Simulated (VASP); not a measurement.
Input for VASP

File POSCAR:
```
DyN
1
    3.8183840000     0.0000000000     0.0000000000
    0.0000000000     3.8183840000     0.0000000000
    0.0000000000     0.0000000000     4.8114820000
Dy N
2 2
Direct
  0.5000000000   0.0000000000   0.2368000000
  0.0000000000   0.5000000000   0.7632000000
  0.0000000000   0.0000000000   0.0000000000
  0.5000000000   0.5000000000   0.0000000000
```

INCAR:
```
SYSTEM = DyN
PREC = Accurate
ENCUT = 520
EDIFF = 1E-6
NELM = 100
ALGO = Normal
LREAL = .FALSE.
LASPH = .TRUE.
ISMEAR = 0
SIGMA = 0.05
GGA = PE
LMAXMIX = 6
LWAVE = .FALSE.
LCHARG = .FALSE.
ISIF = 2
```

### KPOINTS
```
Automatic mesh
0
Monkhorst-Pack
5 4 2
0 0 0
```

POTCAR, in this order: Dy_3 N (PBE.64 set). Program: vasp_std.

Question: Does this input run properly? What does VASP do?

Answer: There is a fault: the mesh has unequal divisions along equivalent axes and breaks the lattice's symmetry. It is also coarser along c than the sound mesh (2 divisions against 4) and misses Γ, which adds to the differences below. The run ends without an error. Against the sound run, the energy per atom (σ→0) drops by 0.002 eV/atom; the pressure drops by 0.23 GPa; the largest force increases by 0.046 eV/Å; a false band gap of 0.27 eV appears, where the sound run is metallic.

File standard output:
```
 POSCAR found type information on POSCAR DyN
 POSCAR found :  2 types and       4 ions
 Reading from existing POTCAR
 Reading from existing POTCAR
 LDA part: xc-table for (Slater+PW92), standard interpolation

 -----------------------------------------------------------------------------
|                                                                             |
|           W    W    AA    RRRRR   N    N  II  N    N   GGGG   !!!           |
|           W    W   A  A   R    R  NN   N  II  NN   N  G    G  !!!           |
|           W    W  A    A  R    R  N N  N  II  N N  N  G       !!!           |
|           W WW W  AAAAAA  RRRRR   N  N N  II  N  N N  G  GGG   !            |
|           WW  WW  A    A  R   R   N   NN  II  N   NN  G    G                |
|           W    W  A    A  R    R  N    N  II  N    N   GGGG   !!!           |
|                                                                             |
|     Your reciprocal lattice and k-lattice belong to different lattice       |
|     classes:                                                                |
|                                                                             |
|        The reciprocal lattice is simple tetragonal,                         |
|        whereas your k-lattice is simple orthorhombic.                       |
|                                                                             |
|     Results are often still useful ...                                      |
|                                                                             |
 -----------------------------------------------------------------------------

 POSCAR, INCAR and KPOINTS ok, starting setup
 WAVECAR not read
 entering main loop
       N       E                     dE             d eps       ncg     rms          rms(c)
DAV:   1     0.176252005347E+03    0.17625E+03   -0.13324E+04   216   0.147E+03
DAV:   2     0.397668540997E+01   -0.17228E+03   -0.16885E+03   216   0.432E+02
DAV:   3    -0.368393679777E+02   -0.40816E+02   -0.39280E+02   320   0.107E+02
DAV:   4    -0.386918361989E+02   -0.18525E+01   -0.18473E+01   256   0.266E+01
DAV:   5    -0.387402757866E+02   -0.48440E-01   -0.48411E-01   288   0.507E+00    0.461E+01
DAV:   6    -0.297730393830E+02    0.89672E+01   -0.85407E+01   268   0.516E+01    0.311E+01
DAV:   7    -0.292653265323E+02    0.50771E+00   -0.20876E+01   280   0.217E+01    0.186E+01
DAV:   8    -0.288323733461E+02    0.43295E+00   -0.88298E+00   284   0.128E+01    0.385E+00
DAV:   9    -0.286384600724E+02    0.19391E+00   -0.17605E+00   280   0.650E+00    0.626E-01
DAV:  10    -0.286415651761E+02   -0.31051E-02   -0.39032E-02   234   0.166E+00    0.562E-01
DAV:  11    -0.286408989222E+02    0.66625E-03   -0.25218E-02   288   0.739E-01    0.312E-01
DAV:  12    -0.286404142488E+02    0.48467E-03   -0.50991E-03   286   0.386E-01    0.370E-02
DAV:  13    -0.286404140926E+02    0.15614E-06   -0.13434E-04   232   0.101E-01    0.395E-02
DAV:  14    -0.286404021165E+02    0.11976E-04   -0.13130E-04   276   0.661E-02    0.572E-03
DAV:  15    -0.286404025430E+02   -0.42646E-06   -0.64460E-06   234   0.233E-02
   1 F= -.28640403E+02 E0= -.28640400E+02  d E =-.534574E-05
```

### OUTCAR
```
------------------------ aborting loop because EDIFF is reached ----------------------------------------
  FORCE on cell =-STRESS in cart. coord.  units (eV):
  Direction    XX          YY          ZZ          XY          YZ          ZX
  --------------------------------------------------------------------------------------
  Total        6.8246587      6.8246587     -3.8584768      0.0000000      0.0000000      0.0000000
  in kB      155.8667391    155.8667391    -88.1228252      0.0000000      0.0000000      0.0000000
  external PRESSURE =      74.5368844 kB  Pullay stress =       0.0000000 kB
  volume of cell :       70.15
      direct lattice vectors                 reciprocal lattice vectors
     3.818384000  0.000000000  0.000000000     0.261890894  0.000000000  0.000000000
     0.000000000  3.818384000  0.000000000     0.000000000  0.261890894  0.000000000
     0.000000000  0.000000000  4.811482000     0.000000000  0.000000000  0.207836172
 POSITION                                       TOTAL-FORCE (eV/Angst)
 -----------------------------------------------------------------------------------
      1.90919      0.00000      1.13936         0.000000      0.000000     -2.055012
      0.00000      1.90919      3.67212         0.000000      0.000000      2.055012
      0.00000      0.00000      0.00000         0.000000     -0.000000      0.000000
      1.90919      1.90919      0.00000        -0.000000      0.000000      0.000000
 -----------------------------------------------------------------------------------
    total drift:                                0.000000      0.000000     -0.000000
  FREE ENERGIE OF THE ION-ELECTRON SYSTEM (eV)
  ---------------------------------------------------
  free  energy   TOTEN  =       -28.6404025430 eV

  energy  without entropy=      -28.6403971972  energy(sigma->0) =      -28.64039987
```
(Selected blocks of OUTCAR.)

To mend it, correct KPOINTS.
File KPOINTS:
```
Automatic mesh
0
Gamma
5 5 4
0 0 0
```
The mended run (PBE GGA, plane waves, VASP's PBE PAW potentials (set 64)) converges, and its OSZICAR ends with
```
   1 F= -.28633791E+02 E0= -.28632105E+02  d E =-.337212E-02
```

The structure was generated: DyN was put into the litharge type (P4/nmm), which need not be its known phase. The cell was not relaxed at this level. The 4f electrons are frozen in the core of the lanthanide potential, so 4f levels, which can set the real gap, and their magnetism are missing.
